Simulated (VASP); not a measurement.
```xyz
1
Lattice="-2.5132 2.5132 2.5132 2.5132 -2.5132 2.5132 2.5132 2.5132 -2.5132" Properties=species:S:1:pos:R:3 pbc="T T T"
Ba     0.0000     0.0000     0.0000
```

These are PBE GGA, VASP's PBE PAW potentials (set 64) (plane waves; VASP) values and carry that method's errors. Run with 480 eV cut-off, 10×10×10 Γ-centred mesh, first-order Methfessel-Paxton smearing of 0.10 eV, potentials Ba_sv.

Energy and stress use the plane-wave basis of the starting cell.

Question: The ions, cell shape and volume at an external pressure of 10.0 GPa are relaxed. Which structure does the run end with?

Answer: 
```xyz
1
Lattice="-2.1020 2.1020 2.1020 2.1020 -2.1020 2.1020 2.1020 2.1020 -2.1020" Properties=species:S:1:pos:R:3 pbc="T T T"
Ba     0.0000     0.0000     0.0000
```
Space group Im-3m (229), at a tolerance of 0.03 Å.

Question: How do energy and volume change from the first to the last step?

Answer: The energy (σ→0) changes by +588.7 meV/atom and the volume by -41.5 %, in 3 ionic steps.

```json
[
 {"step": "1", "E(σ→0) (eV)": "-1.9062", "max force (eV/Å)": "0.000", "pressure (GPa)": "0.03", "volume (Å³)": "63.49"},
 {"step": "2", "E(σ→0) (eV)": "-1.0582", "max force (eV/Å)": "0.000", "pressure (GPa)": "13.98", "volume (Å³)": "33.66"},
 {"step": "3", "E(σ→0) (eV)": "-1.3176", "max force (eV/Å)": "0.000", "pressure (GPa)": "10.03", "volume (Å³)": "37.15"}
]
```

The compound is Ba in the bcc structure. This run relaxes it under an external pressure of 10 GPa. Symmetry was kept, so distortions that lower it aren't found: real barium is hcp at this pressure, and the bcc cell here is not its stable phase.
